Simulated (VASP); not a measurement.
Computed with vdW-DF2, VASP's PBE PAW potentials (set 64) (plane waves; VASP).

The input files of a VASP run:

### KPOINTS
```
Automatic
0
gamma
 6 6 9
```

**INCAR**
```
SYSTEM=IrO2
PREC=Accurate; ENCUT=520; LREAL=.False.
LASPH=.True.
EDIFF=1E-6; NELM=100; ALGO=Normal
LMAXMIX=6
ISMEAR=1; SIGMA=0.1
GGA=ML; LUSE_VDW=.True.; AGGAC=0.0
ZAB_VDW=-1.8867
IBRION=2; NSW=60; ISIF=3
EDIFFG=-0.02
LWAVE=.False.; LCHARG=.False.
```

**POSCAR**
```
IrO2
1.0
  4.6300399921   0.0000000000   0.0000000000
  0.0000000000   4.6300399921   0.0000000000
  0.0000000000   0.0000000000   3.2614360631
Ir O
2 4
Cartesian
  4.6300399921   0.0000000000   0.0000000000
  2.3150199961   2.3150199961   1.6307180316
  1.4264997730   1.4264997730   3.2614360631
  3.7415197690   0.8885202231   1.6307180316
  0.8885202231   3.7415197690   1.6307180316
  3.2035402191   3.2035402191   0.0000000000
```

POTCAR, in this order: Ir O (PBE.64 set). Program: vasp_std.

The run wrote:

**OSZICAR**
```
       N       E                     dE             d eps       ncg     rms          rms(c)
DAV:   1     0.486672496152E+03    0.48667E+03   -0.21532E+04  2500   0.166E+03
DAV:   2     0.239276726127E+02   -0.46274E+03   -0.45292E+03  2560   0.473E+02
DAV:   3    -0.370786119895E+02   -0.61006E+02   -0.59665E+02  3710   0.162E+02
DAV:   4    -0.397667012184E+02   -0.26881E+01   -0.26424E+01  3084   0.329E+01
DAV:   5    -0.398582718969E+02   -0.91571E-01   -0.91397E-01  3485   0.642E+00    0.416E+01
DAV:   6    -0.303555344415E+02    0.95027E+01   -0.84190E+01  3751   0.740E+01    0.217E+01
DAV:   7    -0.287633500790E+02    0.15922E+01   -0.11885E+01  3756   0.396E+01    0.124E+01
DAV:   8    -0.286848474119E+02    0.78503E-01   -0.11878E+00  3965   0.120E+01    0.249E+00
DAV:   9    -0.286791509360E+02    0.56965E-02   -0.40392E-02  3136   0.191E+00    0.982E-01
DAV:  10    -0.286735285220E+02    0.56224E-02   -0.20417E-02  3878   0.178E+00    0.176E-01
DAV:  11    -0.286732497062E+02    0.27882E-03   -0.24147E-03  3130   0.354E-01    0.424E-02
DAV:  12    -0.286732730526E+02   -0.23346E-04   -0.98037E-05  3255   0.130E-01    0.386E-02
DAV:  13    -0.286732665246E+02    0.65280E-05   -0.41541E-05  3510   0.674E-02    0.588E-03
DAV:  14    -0.286732660084E+02    0.51621E-06   -0.13785E-06  2168   0.132E-02
   1 F= -.28673266E+02 E0= -.28673802E+02  d E =-.286733E+02
       N       E                     dE             d eps       ncg     rms          rms(c)
DAV:   1    -0.286770678885E+02   -0.38014E-02   -0.13480E-01  2575   0.360E+00    0.559E-01
DAV:   2    -0.286736116778E+02    0.34562E-02   -0.91213E-03  2552   0.691E-01    0.295E-01
DAV:   3    -0.286731229654E+02    0.48871E-03   -0.20729E-03  3477   0.452E-01    0.150E-01
DAV:   4    -0.286731131744E+02    0.97910E-05   -0.47789E-05  3708   0.666E-02    0.657E-02
DAV:   5    -0.286731077621E+02    0.54122E-05   -0.97414E-06  3555   0.444E-02    0.736E-03
DAV:   6    -0.286731070184E+02    0.74376E-06   -0.19814E-06  1820   0.141E-02
   2 F= -.28673107E+02 E0= -.28673645E+02  d E =0.158990E-03
       N       E                     dE             d eps       ncg     rms          rms(c)
DAV:   1    -0.286748215706E+02   -0.17138E-02   -0.48026E-02  2554   0.215E+00    0.336E-01
DAV:   2    -0.286735947854E+02    0.12268E-02   -0.32668E-03  2541   0.413E-01    0.176E-01
DAV:   3    -0.286734257401E+02    0.16905E-03   -0.74746E-04  3456   0.272E-01    0.882E-02
DAV:   4    -0.286734250853E+02    0.65480E-06   -0.16860E-05  3678   0.397E-02    0.392E-02
DAV:   5    -0.286734249485E+02    0.13677E-06   -0.29046E-06  2645   0.257E-02
   3 F= -.28673425E+02 E0= -.28673962E+02  d E =-.158940E-03
```

**OUTCAR**
```
------------------------ aborting loop because EDIFF is reached ----------------------------------------
  FORCE on cell =-STRESS in cart. coord.  units (eV):
  Direction    XX          YY          ZZ          XY          YZ          ZX
  --------------------------------------------------------------------------------------
  Total        0.0128030      0.0128030     -0.0262546      0.0000000      0.0000000      0.0000000
  in kB        0.2928830      0.2928830     -0.6006026      0.0000000      0.0000000      0.0000000
  external PRESSURE =      -0.0049455 kB  Pullay stress =       0.0000000 kB
  volume of cell :       70.04
      direct lattice vectors                 reciprocal lattice vectors
     4.632697484 -0.000000000  0.000000000     0.215856961  0.000000000  0.000000000
    -0.000000000  4.632697484  0.000000000     0.000000000  0.215856961  0.000000000
     0.000000000  0.000000000  3.263334524     0.000000000  0.000000000  0.306435026
  FREE ENERGIE OF THE ION-ELECTRON SYSTEM (eV)
  ---------------------------------------------------
  free  energy   TOTEN  =       -28.6734249485 eV

  energy  without entropy=      -28.6750357324  energy(sigma->0) =      -28.67396188

 reached required accuracy - stopping structural energy minimisation
```
(Selected blocks of OUTCAR.)

### CONTCAR
```
IrO2
   1.00000000000000
     4.6326974841076964   -0.0000000000000000    0.0000000000000000
    -0.0000000000000000    4.6326974841076964    0.0000000000000000
     0.0000000000000000    0.0000000000000000    3.2633345244130223
  Ir              O
     2     4
Direct
     0.0000000000000000    0.0000000000000000    0.0000000000000000
     0.5000000000000000    0.5000000000000000    0.5000000000000000
     0.3081221548550067    0.3081221548550067    0.0000000000000000
     0.8081221548550068    0.1918778451449932    0.5000000000000000
     0.1918778451449932    0.8081221548550068    0.5000000000000000
     0.6918778451449932    0.6918778451449932    0.0000000000000000
```

The compound is IrO2 in the rutile structure. This run relaxes it. Symmetry was kept, so distortions that lower it aren't found. The start is the result of an earlier pass.
